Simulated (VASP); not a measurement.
A run of VASP 6.6.1 is set up as follows.

The input POSCAR:

```
BaOsF3
1.0
    4.0750628200      0.0000000000      0.0000000000
    0.0000000000      4.0750628200      0.0000000000
    0.0000000000      0.0000000000      4.0750628200
Os Ba F
1 1 3
Direct
    0.0000000000      0.0000000000      0.0000000000
    0.5000000000      0.5000000000      0.5000000000
    0.5000000000      0.0000000000      0.0000000000
    0.0000000000      0.5000000000      0.0000000000
    0.0000000000      0.0000000000      0.5000000000
```

The input INCAR.step1:

```
PREC = Accurate
ENCUT = 520
ISMEAR = 0
SIGMA = 0.0264
LREAL = F
LASPH = T
NELM = 150
ISPIN = 2
MAGMOM = 0.2 0.2 0.2 0.2 0.2
LMAXMIX = 4
NBANDS = 32
GGA = PE
ALGO = Normal
EDIFF = 1E-4
LWAVE = T
LCHARG = F
```

INCAR.step2

```
PREC = Accurate
ENCUT = 520
EDIFF = 1E-7
ISMEAR = 0
SIGMA = 0.0264
LREAL = F
LASPH = T
NELM = 150
ALGO = Normal
ISIF = 2
LWAVE = F
LCHARG = F
ISPIN = 2
MAGMOM = 0.2 0.2 0.2 0.2 0.2
LORBIT = 11
LMAXMIX = 4
METAGGA = R2SCAN
LMIXTAU = T
NBANDS = 32
ISTART = 1
```

KPOINTS

```
regular mesh
0
Gamma
  5 5 5
```

Potentials or basis: VASP PAW PBE potentials, release 64 (Os, Ba_sv, F).

Run with:

```sh
$ cat potpaw_PBE.64/Os/POTCAR potpaw_PBE.64/Ba_sv/POTCAR potpaw_PBE.64/F/POTCAR > POTCAR
$ cp INCAR.step1 INCAR
$ mpirun -np 1 vasp_std > vasp.out
$ cp INCAR.step2 INCAR
$ mpirun -np 1 vasp_std > vasp.out
```

Q: Estimate the site moments.

A: Os +0.23; Ba -0.02; F -0.00 μB.

Q: Predict the band gap on the k mesh.

A: None (metal or under the smearing width).

Q: What does it give for the net moment?

A: 0.20 μB per cell.

Q: Predict the pressure.

A: 30.4 GPa.

Caveat: the pressure on the cell as given is tens of GPa; the PAW data sets were made with another functional, which shifts forces and pressure a little. Spin-orbit coupling is left out, which matters for the levels of Ba, Os.

The r2SCAN single point behind this (5 atoms in its input) took 2.3 min (wall time) on one MPI rank of Intel Xeon Platinum 8259CL (Skylake/Cascade Lake). The host was shared with other jobs, which can slow a run.
